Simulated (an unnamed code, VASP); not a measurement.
# Cross-check of Al (Al wire along [100], 7 atoms a period) between VASP and the unnamed code, part 2 of 2

One calculation is typed for both programs; each brings its own data sets. How far apart do they land? Of the first pair: The structure shown is the start of the unnamed-code relaxation below; VASP solves that cell, so the two are compared at the walk's first step.

VASP 6.6.1 and the unnamed code.

So far: Set-up; the unnamed code: relaxation, PBE; VASP: single point, PBE, start cell, pair 1.

## (3) VASP: single point, PBE, start cell, pair 1 (continued)

Level of this step: PBE; plane waves and PAW (Al) (VASP).

Numbers of over 12 decimals in the logs are rounded to 6 here.

Parts of OUTCAR (step 3):

```text
ion  position               nearest neighbor table
   1  0.314  0.686  0.000-   4 2.86   6 2.86   4 2.86   6 2.86   2 2.86
   2  0.500  0.500  0.000-   4 2.86   5 2.86   6 2.86   7 2.86   4 2.86   5 2.86   6 2.86   7 2.86
                             1 2.86   3 2.86
   3  0.686  0.686  0.000-   6 2.86   7 2.86   6 2.86   7 2.86   2 2.86
   4  0.314  0.500  0.500-   1 2.86   2 2.86   1 2.86   2 2.86   5 2.86   6 2.86
   5  0.500  0.314  0.500-   2 2.86   2 2.86   7 2.86   4 2.86
   6  0.500  0.686  0.500-   1 2.86   2 2.86   3 2.86   1 2.86   2 2.86   3 2.86   7 2.86   4 2.86

  LATTYP: Found a simple tetragonal cell.
 ALAT       =    10.8400000000
 C/A-ratio  =     0.3726937269

 Subroutine GETGRP returns: Found  4 space group operations
 (whereof  4 operations were pure point group operations)

The static configuration has the point symmetry C_2v.

 Found     11 irreducible k-points:

   k-points           NKPTS =     11   k-points in BZ     NKDIM =     11   number of bands    NBANDS=     17

   dimension x,y,z NGX =    72 NGY =   72 NGZ =   28
   dimension x,y,z NGXF=   144 NGYF=  144 NGZF=   56

   ENCUT  =  400.0 eV  29.40 Ry    5.42 a.u.  17.68 17.68  6.59*2*pi/ulx,y,z

   NELECT =      21.0000    total number of electrons

 k-points in reciprocal lattice and weights: Automatic mesh
   0.00000000  0.00000000  0.00000000       0.050
   0.00000000  0.00000000  0.05000000       0.100
   0.00000000  0.00000000  0.10000000       0.100
   0.00000000  0.00000000  0.15000000       0.100
   0.00000000  0.00000000  0.20000000       0.100
   0.00000000  0.00000000  0.25000000       0.100
   0.00000000  0.00000000  0.30000000       0.100
   0.00000000  0.00000000  0.35000000       0.100
   0.00000000  0.00000000  0.40000000       0.100
   0.00000000  0.00000000  0.45000000       0.100
   0.00000000  0.00000000  0.50000000       0.050

 average (electrostatic) potential at core
       1 -81.7454       2 -81.4721       3 -81.7454       4 -81.8719       5 -82.0864
       6 -81.8094       7 -81.8719

 E-fermi :  -1.2132

 k-point     1 :       0.0000    0.0000    0.0000
  band No.  band energies     occupation
    ...
      7      -2.0772      2.00000
      8      -1.6530      1.99970
      9      -1.4381      1.97799
     10      -1.3670      1.91181
     11      -1.2602      1.43876
     12      -0.3472      0.00000
     13       0.1256      0.00000
     14       0.6723      0.00000
     15       1.0070      0.00000
     16       1.1619      0.00000
    ...

 k-point     2 :       0.0000    0.0000    0.0500
  band No.  band energies     occupation
    ...
      7      -2.4488      2.00000
      8      -1.6335      1.99955
      9      -1.3942      1.94790
     10      -1.3059      1.72939
     11      -1.2463      1.31951
     12      -0.2186      0.00000
     13      -0.0117      0.00000
     14       0.3344      0.00000
     15       1.1579      0.00000
     16       1.2266      0.00000
    ...

 k-point     3 :       0.0000    0.0000    0.1000
  band No.  band energies     occupation
    ...
      7      -3.1083      2.00000
      8      -1.5755      1.99858
      9      -1.3435      1.86268
     10      -1.2194      1.06213
     11      -1.2059      0.92792
     12      -0.8422      0.00120
     13      -0.2785      0.00000
     14       0.7246      0.00000
     15       1.3033      0.00000
     16       1.3133      0.00000
    ...

  Total       -0.9000186     -3.1629702     -6.0301100      0.0000000      0.0000000      0.0000000
  in kB       -3.0375408    -10.6749475    -20.3514748      0.0000000      0.0000000      0.0000000
  external PRESSURE =     -11.3546544 kB  Pullay stress =       0.0000000 kB

  energy-cutoff  :      400.00
  volume of cell :      474.72
      direct lattice vectors                 reciprocal lattice vectors
    10.840000000  0.000000000  0.000000000     0.092250923  0.000000000  0.000000000
     0.000000000 10.840000000  0.000000000     0.000000000  0.092250923  0.000000000
     0.000000000  0.000000000  4.040000000     0.000000000  0.000000000  0.247524752

 POSITION                                       TOTAL-FORCE (eV/Angst)
 -----------------------------------------------------------------------------------
      3.40000      7.44000      0.00000         0.041335     -0.331552      0.000000
      5.42000      5.42000      0.00000         0.000000     -0.169291      0.000000
      7.44000      7.44000      0.00000        -0.041335     -0.331552      0.000000
      3.40000      5.42000      2.02000         0.220924      0.241587      0.000000
      5.42000      3.40000      2.02000         0.000000      0.624938      0.000000
      5.42000      7.44000      2.02000         0.000000     -0.275717      0.000000
      7.44000      5.42000      2.02000        -0.220924      0.241587      0.000000
 -----------------------------------------------------------------------------------
    total drift:                                0.000000      0.000091      0.000000

  FREE ENERGIE OF THE ION-ELECTRON SYSTEM (eV)
  ---------------------------------------------------
  free  energy   TOTEN  =       -19.7484931728 eV

  energy  without entropy=      -19.6509462780  energy(sigma->0) =      -19.69971973

 total charge
# of ion       s       p       d       tot
------------------------------------------
    1        0.517   0.244   0.000   0.761
    2        0.432   0.348   0.000   0.780
    3        0.517   0.244   0.000   0.761
    4        0.497   0.260   0.000   0.756
    5        0.523   0.224   0.000   0.747
    6        0.465   0.301   0.000   0.766
    7        0.497   0.260   0.000   0.756
--------------------------------------------------
tot          3.448   1.880   0.000   5.328

[... 3 further parts left out ...]
```

## (4) Differences

Known differences besides the potentials themselves: the cutoff is 420 eV in the unnamed code and 400 eV in VASP. Total energies have different zeros and are not compared.

Forces (eV/Å; atoms numbered as in POSCAR):

| atom | unnamed code x, y, z | VASP x, y, z |
| --- | --- | --- |
| Al1 | 0.039, -0.330, 0.000 | 0.041, -0.332, 0.000 |
| Al2 | 0.000, -0.170, 0.000 | 0.000, -0.169, 0.000 |
| Al3 | -0.039, -0.330, 0.000 | -0.041, -0.332, 0.000 |
| Al4 | 0.220, 0.240, 0.000 | 0.221, 0.242, 0.000 |
| Al5 | 0.000, 0.624, 0.000 | 0.000, 0.625, 0.000 |
| Al6 | 0.000, -0.274, 0.000 | 0.000, -0.276, 0.000 |
| Al7 | -0.220, 0.240, 0.000 | -0.221, 0.242, 0.000 |

The forces differ by 1.2 meV/Å r.m.s., which is 0.6 % of the r.m.s. force of 0.211 eV/Å (both taken over all components).

## (5) the unnamed code: relaxation, PBE

This run makes the geometry at which the two programs are then compared. The cell compared in this pair holds 307.50 Å³, against 474.72 Å³ for the pair before.

The structure compared here is the end of the unnamed-code relaxation.

This is the run of step 2 again, met here at its other cell.

## (6) VASP: single point, PBE, cell relaxed in part, pair 2

The same cell, functional, mesh and smearing now go to VASP, with its own data sets.

INCAR

```
SYSTEM = Al
PREC = Accurate
ENCUT = 500
EDIFF = 1E-06
NELM = 120
ISMEAR = -1
SIGMA = 0.05
LREAL = .FALSE.
ALGO = Normal
GGA = PE
NBANDS = 17
LORBIT = 11
LWAVE = .FALSE.
LCHARG = .FALSE.
ISIF = 2
LASPH = .TRUE.
GGA_COMPAT = .FALSE.
KPAR = 2
```

POSCAR

```
Al
1.0
   10.8400000000      0.0000000000      0.0000000000
    0.0000000000     10.8400000000      0.0000000000
    0.0000000000      0.0000000000      2.6169217598
Al
7
Direct
    0.2877126183      0.6811821655      0.0000000000
    0.5000000000      0.5372832331      0.0000000000
    0.7122873817      0.6811821655      0.0000000000
    0.2842025990      0.4443672117      0.5000000000
    0.5000000000      0.3026943926      0.5000000000
    0.5000000000      0.7816173459      0.5000000000
    0.7157974010      0.4443672117      0.5000000000
```

KPOINTS

```
Automatic mesh
0
Gamma
1 1 20
0 0 0
```

Potentials, in the order of the species: Al (PBE family, release 64).

Launch:

```
mpirun -np 2 vasp_std
```

Output:

```text
[... set-up lines as in an earlier step ...]
 entering main loop
       N       E                     dE             d eps       ncg     rms          rms(c)
DAV:   1     0.514850023240E+02    0.51485E+02   -0.61108E+03   374   0.822E+02
DAV:   2    -0.208443716289E+02   -0.72329E+02   -0.68268E+02   502   0.123E+02
DAV:   3    -0.241228202278E+02   -0.32784E+01   -0.32360E+01   522   0.281E+01
DAV:   4    -0.242355527198E+02   -0.11273E+00   -0.11267E+00   634   0.624E+00
[...]
DAV:  15    -0.223486449876E+02   -0.27149E-04   -0.25566E-05   476   0.295E-02    0.927E-03
DAV:  16    -0.223486436546E+02    0.13330E-05   -0.67208E-06   526   0.128E-02    0.217E-03
DAV:  17    -0.223486436586E+02   -0.39420E-08   -0.43398E-07   315   0.407E-03
   1 F= -.22348644E+02 E0= -.22334538E+02  d E =-.282112E-01
```

Parts of OUTCAR (step 6):

```text
  Total        0.8434662      0.1835609     -0.0386971      0.0000000      0.0000000      0.0000000
  in kB        4.3946972      0.9564040     -0.2016230      0.0000000      0.0000000      0.0000000
  external PRESSURE =       1.7164927 kB  Pullay stress =       0.0000000 kB

 POSITION                                       TOTAL-FORCE (eV/Angst)
 -----------------------------------------------------------------------------------
      3.11880      7.38401      0.00000         0.002423     -0.001839      0.000000
      5.42000      5.82415      0.00000         0.000000      0.000391      0.000000
      7.72120      7.38401      0.00000        -0.002423     -0.001839      0.000000
      3.08076      4.81694      1.30846         0.002925      0.001184      0.000000
      5.42000      3.28121      1.30846         0.000000      0.005015      0.000000
      5.42000      8.47273      1.30846         0.000000     -0.004096      0.000000
      7.75924      4.81694      1.30846        -0.002925      0.001184      0.000000
 -----------------------------------------------------------------------------------
    total drift:                                0.000000      0.000031     -0.000000

  FREE ENERGIE OF THE ION-ELECTRON SYSTEM (eV)
  ---------------------------------------------------
  free  energy   TOTEN  =       -22.3486436586 eV

  energy  without entropy=      -22.3204324607  energy(sigma->0) =      -22.33453806

[... 1 part as in an earlier step ...]

[... 2 further parts left out ...]
[key lines of the parts left out:]
E-fermi :   0.5937
```

## (7) Side by side

What differs besides the data sets and the points named for the pairs above, as far as they apply: the cutoff is 420 eV in the unnamed code and 500 eV in VASP; the unnamed code's pressure holds a Pulay correction, VASP's none. Total energies have different zeros and are not compared.

The two programs side by side:

| quantity | unnamed code | VASP | difference |
| --- | --- | --- | --- |
| pressure (GPa) | 0.18 | 0.17 | +0.01 |

The largest component of a force difference here is 2 meV/Å.

## (8) What came out

```
r.m.s. force difference (single point, PBE, start cell, pair 1)          : 0.59 % of the r.m.s. force
difference in pressure (single point, PBE, cell relaxed in part, pair 2) : 0.013 GPa
```

What this shows: The r.m.s. force difference is 0.59 % of the r.m.s. force (single point, PBE, start cell, pair 1), within the 3 % picked in this series as the mark of a large difference. Such differences can come from data sets, numerical settings and the points named under the comparisons, not from the functional's error against experiment.

[Lines on the potential files, build, host, timing and source positions are cut from VASP's logs without a mark.]

[Logs are printed without paths, hosts, clocks, repeated set-up lines and the standing remarks that a program may print on its own settings, such as how far it seeks lower states.]

[Hosts, paths, dates, database ids (printed as entryN), source tags and the programs' standing remarks are cut or masked in the printed files.]

[VASP runs that did not converge can be left out without a line of their own.]
